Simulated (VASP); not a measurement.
# SnSe2: cell size and functional, part 2 of 3

Which functional gives which lattice for SnSe2? The starting structure is a measured crystal structure from the Crystallography Open Database.

VASP 6.6.1.

Results so far: PBEsol 25.91 Å³ an atom; LDA 24.63 Å³ an atom; PBE 29.62 Å³ an atom.

**5. Relaxation with PBEsol + D3(BJ)**

Level of this step: PBEsol with D3(BJ); plane waves and PAW (Sn_d, Se) (VASP).

D3 with Becke-Johnson damping keeps a finite attraction at short range. This run starts from the cell of an earlier relaxation, which isn't shown; the restart sets up the plane waves anew.

Input file INCAR:

```
SYSTEM = SnSe2
PREC = Accurate
ENCUT = 450
EDIFF = 1E-06
NELM = 100
ISMEAR = 0
SIGMA = 0.03
LREAL = .FALSE.
ALGO = Normal
GGA = PS
IVDW = 12
NBANDS = 19
LORBIT = 11
LWAVE = .FALSE.
LCHARG = .FALSE.
KPAR = 2
IBRION = 2
NSW = 50
ISIF = 3
EDIFFG = -0.01
```

Input file POSCAR:

```
SnSe2
1.0
    3.7970841546      0.0000000000      0.0000000000
   -1.8985420773      3.2883713382      0.0000000000
    0.0000000000      0.0000000000      5.7578374940
Sn Se
1 2
Direct
    0.0000000000      0.0000000000      0.0000000000
    0.6666666667      0.3333333333      0.7248780490
    0.3333333333      0.6666666667      0.2751219510
```

Input file KPOINTS:

```
Automatic mesh
0
Gamma
6 6 4
0 0 0
```

Potentials, in the order of the species: Sn_d and Se (PBE family, release 64).

Run with:

```console
mpirun -np 2 vasp_std
```

What it wrote:

```text
[banner, memory and clock lines left out]
running    2 mpi-ranks, on    1 nodes
[...]
[... a notice as in an earlier step ...]

 LDA part: xc-table for (Slater+PW92), standard interpolation
 POSCAR, INCAR and KPOINTS ok, starting setup
[...]
entering main loop
       N       E                     dE             d eps       ncg     rms          rms(c)
DAV:   1     0.193119662195E+03    0.19312E+03   -0.11163E+04   912   0.142E+03
DAV:   2     0.899976402867E+01   -0.18412E+03   -0.17832E+03   985   0.375E+02
DAV:   3    -0.124365121376E+02   -0.21436E+02   -0.21044E+02  1117   0.113E+02
DAV:   4    -0.131678509428E+02   -0.73134E+00   -0.72947E+00  1083   0.219E+01
[...]
DAV:  10    -0.129301038214E+02   -0.12879E-05   -0.89411E-05  1121   0.597E-02    0.271E-02
DAV:  11    -0.129301136640E+02   -0.98425E-05   -0.18340E-05   957   0.261E-02    0.552E-03
DAV:  12    -0.129301139479E+02   -0.28398E-06   -0.76462E-07   681   0.639E-03
   1 F= -.13992165E+02 E0= -.13992165E+02  d E =-.139922E+02
[...]
reached required accuracy - stopping structural energy minimisation
```

Elapsed: 11 s, on 2 MPI ranks of Intel Xeon Platinum 8259CL at 2.50GHz (Skylake/Cascade Lake), shared host; peak memory 0.36 GiB.

Parts of OUTCAR (step 5):

```text
 Edisp (eV)   -1.06205

  Total       0.00057     0.00057    -0.00117    -0.00000     0.00000    -0.00000
  in kB       0.01265     0.01265    -0.02597    -0.00000     0.00000    -0.00000
  external pressure =       -0.00 kB  Pullay stress =        0.00 kB

 POSITION                                       TOTAL-FORCE (eV/Angst)
 -----------------------------------------------------------------------------------
      0.00000      0.00000      0.00000        -0.000000      0.000000      0.000000
      1.89854      1.09612      4.17373         0.000000      0.000000      0.001405
     -0.00000      2.19225      1.58411         0.000000      0.000000     -0.001405
 -----------------------------------------------------------------------------------
    total drift:                                0.000000     -0.000000      0.000000

  FREE ENERGIE OF THE ION-ELECTRON SYSTEM (eV)
  ---------------------------------------------------
  free  energy   TOTEN  =       -13.9921645650 eV

  energy  without entropy=      -13.9921645650  energy(sigma->0) =      -13.99216456

[... 2 parts as in an earlier step ...]

[... 2 further parts left out ...]
[key lines of the parts left out:]
E-fermi :   5.3730
```

With PBEsol + D3(BJ) the relaxed cell holds 23.965 Å³ an atom, -6.91 % against the measured cell, with a = 3.797 Å and c = 5.758 Å. That is -7.49 % from PBEsol.

**6. Relaxation with r2SCAN**

r2SCAN adds the kinetic-energy density, costs more than a GGA and is run with LASPH. This run starts from the cell of an earlier relaxation, which isn't shown; the restart sets up the plane waves anew.

Edit INCAR of step 5 so:

```diff
@@ -9,4 +9,4 @@
 ALGO = Normal
-GGA = PS
-IVDW = 12
+METAGGA = R2SCAN
+LASPH = .TRUE.
 NBANDS = 19
```

Input file POSCAR:

```
SnSe2
1.0
    3.8457234104      0.0000000000      0.0000000000
   -1.9228617052      3.3304941693      0.0000000000
    0.0000000000      0.0000000000      6.4835128462
Sn Se
1 2
Direct
    0.0000000000      0.0000000000      0.0000000000
    0.6666666667      0.3333333333      0.7575123951
    0.3333333333      0.6666666667      0.2424876049
```

KPOINTS is that of step 5.

Run with:

```console
mpirun -np 2 vasp_std
```

What it wrote:

```text
[banner, memory and clock lines left out]
running    2 mpi-ranks, on    1 nodes
[...]
[... a notice as in an earlier step ...]

 LDA part: xc-table for (None), standard interpolation
 POSCAR, INCAR and KPOINTS ok, starting setup
[...]
entering main loop
       N       E                     dE             d eps       ncg     rms          rms(c)
DAV:   1     0.145629835333E+03    0.14563E+03   -0.11658E+04   932   0.141E+03
DAV:   2    -0.372588848118E+02   -0.18289E+03   -0.17693E+03  1009   0.359E+02
DAV:   3    -0.583688616370E+02   -0.21110E+02   -0.20609E+02  1114   0.113E+02
DAV:   4    -0.590672491208E+02   -0.69839E+00   -0.69742E+00  1086   0.218E+01
[...]
DAV:  11    -0.546292379180E+02   -0.37835E-04   -0.59665E-05  1014   0.619E-02    0.115E-02
DAV:  12    -0.546292405832E+02   -0.26651E-05   -0.67998E-06  1060   0.211E-02    0.385E-03
DAV:  13    -0.546292409483E+02   -0.36508E-06   -0.74559E-07   630   0.596E-03
   1 F= -.54629241E+02 E0= -.54629241E+02  d E =-.546292E+02
[...]
N       E                     dE             d eps       ncg     rms          rms(c)
DAV:   1    -0.546292960812E+02   -0.55498E-04   -0.14862E-03  1038   0.359E-01    0.348E-02
DAV:   2    -0.546292662253E+02    0.29856E-04   -0.95550E-05  1093   0.124E-01    0.205E-02
DAV:   3    -0.546292541858E+02    0.12039E-04   -0.29989E-05  1134   0.748E-02    0.551E-03
DAV:   4    -0.546292527650E+02    0.14208E-05   -0.40264E-06   984   0.186E-02    0.284E-03
DAV:   5    -0.546292524793E+02    0.28570E-06   -0.37790E-07   516   0.539E-03
   2 F= -.54629252E+02 E0= -.54629252E+02  d E =-.115310E-04
 trial-energy change:   -0.000012  1 .order   -0.000012   -0.000018   -0.000005
 step:   1.4401(harm=  1.4401)  dis= 0.00005  next Energy=   -54.629254 (dE=-0.128E-04)
 reached required accuracy - stopping structural energy minimisation
```

Elapsed: 74 s, on 2 MPI ranks; peak memory 0.4 GiB.

Parts of OUTCAR (step 6):

```text
  Total       -0.0119516     -0.0119516      0.0064283     -0.0000000      0.0000000      0.0000000
  in kB       -0.2305210     -0.2305210      0.1239889     -0.0000000      0.0000000      0.0000000
  external PRESSURE =      -0.1123510 kB  Pullay stress =       0.0000000 kB

 POSITION                                       TOTAL-FORCE (eV/Angst)
 -----------------------------------------------------------------------------------
      3.84530     -0.00000      0.00000         0.000000      0.000000      0.000000
      1.92265      1.11004      4.91382        -0.000000      0.000000      0.005965
     -0.00000      2.22009      1.57301         0.000000      0.000000     -0.005965
 -----------------------------------------------------------------------------------
    total drift:                                0.000000     -0.000000     -0.000000

  FREE ENERGIE OF THE ION-ELECTRON SYSTEM (eV)
  ---------------------------------------------------
  free  energy   TOTEN  =       -54.6292524793 eV

  energy  without entropy=      -54.6292524793  energy(sigma->0) =      -54.62925248

[... 2 parts as in an earlier step ...]

[... 2 further parts left out ...]
[key lines of the parts left out:]
E-fermi :   3.2086
```

With r2SCAN the relaxed cell holds 27.689 Å³ an atom, +7.55 % against the measured cell, with a = 3.845 Å and c = 6.487 Å. That is +6.88 % from PBEsol.

**7. Relaxation with r2SCAN + rVV10**

rVV10 adds a nonlocal correlation energy for dispersion.

Edit INCAR of step 6 so:

```diff
@@ -10,2 +10,6 @@
 METAGGA = R2SCAN
+LUSE_VDW = .TRUE.
+IVDW_NL = 2
+BPARAM = 11.95
+CPARAM = 0.0093
 LASPH = .TRUE.
```

Input file POSCAR:

```
SnSe2
1.0
    3.8108000000      0.0000000000      0.0000000000
   -1.9054000000      3.3002496087      0.0000000000
    0.0000000000      0.0000000000      6.1410000000
Sn Se
1 2
Direct
    0.0000000000      0.0000000000      0.0000000000
    0.6666666667      0.3333333333      0.7508000000
    0.3333333333      0.6666666667      0.2492000000
```

KPOINTS is that of step 6.

Run with:

```console
mpirun -np 2 vasp_std
```

What it wrote:

```text
[banner, memory and clock lines left out]
running    2 mpi-ranks, on    1 nodes
[...]
|                                                                             |
|               ----> ADVICE to this user running VASP <----                  |
|                                                                             |
|     You have switched on vdW-DFT.                                           |
|     This routine was written and supplied by Jiri Klimes. We recommend      |
|     that you carefully read and cite the following publications:            |
|       J. Klimes, D.R. Bowler, A. Michelides                                 |
|          J. Phys.: Cond Matt. 22 022201 (2010)                              |
|       J. Klimes, D.R. Bowler, A. Michelides                                 |
|          Phys. Rev. B. 83, 195131 (2011)                                    |
|     and references therein.                                                 |
|                                                                             |

[...]
DAV:  12    -0.539355894045E+02   -0.23919E-05   -0.56371E-06  1085   0.193E-02    0.350E-03
Total rVV10 correction in eV:      0.6415576    29.3807384
Total rVV10 correction in eV:      0.6415576    29.3807384
DAV:  13    -0.539355896922E+02   -0.28766E-06   -0.60729E-07   561   0.554E-03
Total rVV10 correction in eV:      0.6415616    29.3807384
Total rVV10 correction in eV:      0.6415616    29.3807384
Total rVV10 correction in eV:      0.6415633    29.3807384
Total rVV10 correction in eV:      0.6415633    29.3807384
   1 F= -.53935590E+02 E0= -.53935590E+02  d E =-.539356E+02
[... from here on, the cycles between the ionic steps are left out ...]
   2 F= -.53939225E+02 E0= -.53939225E+02  d E =-.363559E-02
   3 F= -.53965858E+02 E0= -.53965858E+02  d E =-.302682E-01
   4 F= -.53965856E+02 E0= -.53965856E+02  d E =-.302665E-01
   5 F= -.53966852E+02 E0= -.53966852E+02  d E =-.995967E-03
   6 F= -.53967004E+02 E0= -.53967004E+02  d E =-.114772E-02
   7 F= -.53967004E+02 E0= -.53967004E+02  d E =-.114826E-02
   8 F= -.53967018E+02 E0= -.53967018E+02  d E =-.132819E-04
 trial-energy change:   -0.000013  1 .order   -0.000015   -0.000026   -0.000005
 step:   1.2458(harm=  1.2458)  dis= 0.00090  next Energy=   -53.967020 (dE=-0.159E-04)
 reached required accuracy - stopping structural energy minimisation
```

Elapsed: 9.3 min, on 2 MPI ranks; peak memory 0.65 GiB; 18 min of CPU time.

From OUTCAR (step 7):

```text
  Total       -0.0098534     -0.0098534     -0.0298340      0.0000000      0.0000000      0.0000000
  in kB       -0.1986544     -0.1986544     -0.6014830      0.0000000      0.0000000      0.0000000
  external PRESSURE =      -0.3329306 kB  Pullay stress =       0.0000000 kB

 POSITION                                       TOTAL-FORCE (eV/Angst)
 -----------------------------------------------------------------------------------
      0.00000     -0.00000      6.24793        -0.000000     -0.000000     -0.000000
      1.91618      1.10631      4.67198         0.000000      0.000000     -0.004627
     -0.00000      2.21261      1.57595         0.000000     -0.000000      0.004627
 -----------------------------------------------------------------------------------
    total drift:                               -0.000000     -0.000000      0.000000

  FREE ENERGIE OF THE ION-ELECTRON SYSTEM (eV)
  ---------------------------------------------------
  free  energy   TOTEN  =       -53.9670177088 eV

  energy  without entropy=      -53.9670177088  energy(sigma->0) =      -53.96701771

[... 2 parts as in an earlier step ...]

[... 2 further parts left out ...]
[key lines of the parts left out:]
E-fermi :   3.6683
```

With r2SCAN + rVV10 the relaxed cell holds 26.490 Å³ an atom, +2.90 % against the measured cell, with a = 3.832 Å and c = 6.248 Å. That is +2.25 % from PBEsol.

**8. Relaxation with vdW-DF-cx**

vdW-DF-cx takes its exchange from the same plasmon model as its correlation.

Edit INCAR of step 7 so:

```diff
@@ -9,7 +9,5 @@
 ALGO = Normal
-METAGGA = R2SCAN
+GGA = CX
+AGGAC = 0
 LUSE_VDW = .TRUE.
-IVDW_NL = 2
-BPARAM = 11.95
-CPARAM = 0.0093
 LASPH = .TRUE.
```

POSCAR is that of step 7.

KPOINTS is that of step 7.

Run with:

```console
mpirun -np 2 vasp_std
```

What it wrote:

```text
[banner, memory and clock lines left out]
running    2 mpi-ranks, on    1 nodes
[...]
[... a notice as in an earlier step ...]

 [... a notice as in an earlier step ...]

 LDA part: xc-table for (Slater+PW92), standard interpolation
 POSCAR, INCAR and KPOINTS ok, starting setup
[...]
entering main loop
       N       E                     dE             d eps       ncg     rms          rms(c)
DAV:   1     0.197513007899E+03    0.19751E+03   -0.11393E+04   920   0.142E+03
DAV:   2     0.154259494348E+02   -0.18209E+03   -0.17678E+03   950   0.359E+02
DAV:   3    -0.529871078926E+01   -0.20725E+02   -0.20332E+02  1111   0.112E+02
DAV:   4    -0.598409196839E+01   -0.68538E+00   -0.68427E+00  1113   0.213E+01
[...]
DAV:  10    -0.573277706217E+01   -0.12935E-04   -0.10716E-04  1197   0.739E-02    0.336E-02
DAV:  11    -0.573280862089E+01   -0.31559E-04   -0.42575E-05   966   0.387E-02    0.601E-03
DAV:  12    -0.573280942127E+01   -0.80037E-06   -0.19355E-06   958   0.112E-02
   1 F= -.57328094E+01 E0= -.57328094E+01  d E =-.573281E+01
[... from here on, the cycles between the ionic steps are left out ...]
   2 F= -.57509069E+01 E0= -.57509069E+01  d E =-.180975E-01
   3 F= -.57812281E+01 E0= -.57812281E+01  d E =-.484187E-01
   4 F= -.57812275E+01 E0= -.57812275E+01  d E =-.484181E-01
   5 F= -.57844632E+01 E0= -.57844632E+01  d E =-.323566E-02
   6 F= -.57857272E+01 E0= -.57857272E+01  d E =-.449961E-02
   7 F= -.57857876E+01 E0= -.57857876E+01  d E =-.456010E-02
   8 F= -.57869170E+01 E0= -.57869170E+01  d E =-.112936E-02
   9 F= -.57896186E+01 E0= -.57896186E+01  d E =-.383091E-02
  10 F= -.57918452E+01 E0= -.57918452E+01  d E =-.605752E-02
  11 F= -.57924408E+01 E0= -.57924408E+01  d E =-.595640E-03
  12 F= -.57930249E+01 E0= -.57930249E+01  d E =-.117974E-02
  13 F= -.57930264E+01 E0= -.57930264E+01  d E =-.118128E-02
  14 F= -.57930416E+01 E0= -.57930416E+01  d E =-.151804E-04
  15 F= -.57930744E+01 E0= -.57930744E+01  d E =-.479998E-04
[...]
reached required accuracy - stopping structural energy minimisation
```

It took 11 min on 2 MPI ranks; peak memory 0.77 GiB; 21 min of CPU time.

(Part 2 of 3 ends here.)

[Lines on the potential files, build, host, timing and source positions are cut from VASP's logs without a mark.]

[Logs are printed without paths, hosts, clocks, repeated set-up lines and the standing remarks that a program may print on its own settings, such as how far it seeks lower states.]

[Hosts, paths, dates, database ids (printed as entryN), source tags and the programs' standing remarks are cut or masked in the printed files.]
